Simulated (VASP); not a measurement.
```
CdS
1.0
    0.00000     2.93675     2.93675
    2.93675     0.00000     2.93675
    2.93675     2.93675     0.00000
Cd S
1 1
Direct
  0.00000   0.00000   0.00000
  0.25000   0.25000   0.25000
```

Method: r2SCAN meta-GGA, VASP's PBE PAW potentials (set 64) (plane waves; VASP). Settings: 480 eV cut-off, 10×10×10 Γ-centred mesh, Gaussian smearing of 0.050 eV, potentials Cd S.

Each row applies one change to this cell, which was relaxed at other settings and keeps the small stress of the first row; at a fixed cut-off the stress holds a Pulay part, so it need not integrate to ΔE exactly. Stress is in GPa, positive when the cell is compressed; gaps are those on the k-mesh, and 0.00 means metallic.

| change | ΔE (meV/atom) | σxx | σyy | σzz | largest shear component, with its sign (GPa) | gap (eV) |
|---|---|---|---|---|---|---|
| none | 0.0 | 0.41 | 0.41 | 0.41 | 0.00 | 1.54 |
| biaxial strain of +0.5 % in the xy plane | -0.2 | -0.23 | -0.23 | -0.14 | 0.00 | 1.51 |
| biaxial strain of -0.5 % in the xy plane | 1.3 | 1.08 | 1.08 | 0.99 | 0.00 | 1.56 |
| biaxial strain of +1.0 % in the xy plane | 0.6 | -0.84 | -0.84 | -0.66 | 0.00 | 1.48 |
| biaxial strain of -1.0 % in the xy plane | 3.6 | 1.78 | 1.78 | 1.61 | 0.00 | 1.58 |
| biaxial strain of +1.5 % in the xy plane | … | … | … | … | … | … |
| biaxial strain of -1.5 % in the xy plane | … | … | … | … | … | … |
| biaxial strain of +2.0 % in the xy plane | 5.0 | -2.00 | -2.00 | -1.61 | 0.00 | 1.41 |
| biaxial strain of -2.0 % in the xy plane | 11.6 | 3.27 | 3.27 | 2.95 | 0.00 | 1.62 |
| biaxial strain of +2.5 % in the xy plane | 8.5 | -2.53 | -2.53 | -2.04 | 0.00 | 1.38 |
| biaxial strain of -2.5 % in the xy plane | 17.3 | 4.06 | 4.06 | 3.68 | 0.00 | 1.63 |
| biaxial strain of +3.0 % in the xy plane | 13.0 | -3.05 | -3.05 | -2.45 | 0.00 | 1.35 |
| biaxial strain of -3.0 % in the xy plane | 24.3 | 4.89 | 4.89 | 4.45 | 0.00 | 1.65 |

Q: Complete the blanks.

A: 
- biaxial strain of +1.5 % in the xy plane, ΔE (meV/atom): 2.3
- biaxial strain of +1.5 % in the xy plane, σxx: -1.43
- biaxial strain of +1.5 % in the xy plane, σyy: -1.43
- biaxial strain of +1.5 % in the xy plane, σzz: -1.15
- biaxial strain of +1.5 % in the xy plane, largest shear component, with its sign (GPa): 0.00
- biaxial strain of +1.5 % in the xy plane, gap (eV): 1.45
- biaxial strain of -1.5 % in the xy plane, ΔE (meV/atom): 7.0
- biaxial strain of -1.5 % in the xy plane, σxx: 2.51
- biaxial strain of -1.5 % in the xy plane, σyy: 2.51
- biaxial strain of -1.5 % in the xy plane, σzz: 2.26
- biaxial strain of -1.5 % in the xy plane, largest shear component, with its sign (GPa): 0.00
- biaxial strain of -1.5 % in the xy plane, gap (eV): 1.60

Failed runs are left out, and for metals the shear rows, which the mesh's noise covers.

The compound is CdS in the zinc blende structure, a metastable form; wurtzite is the usual one.
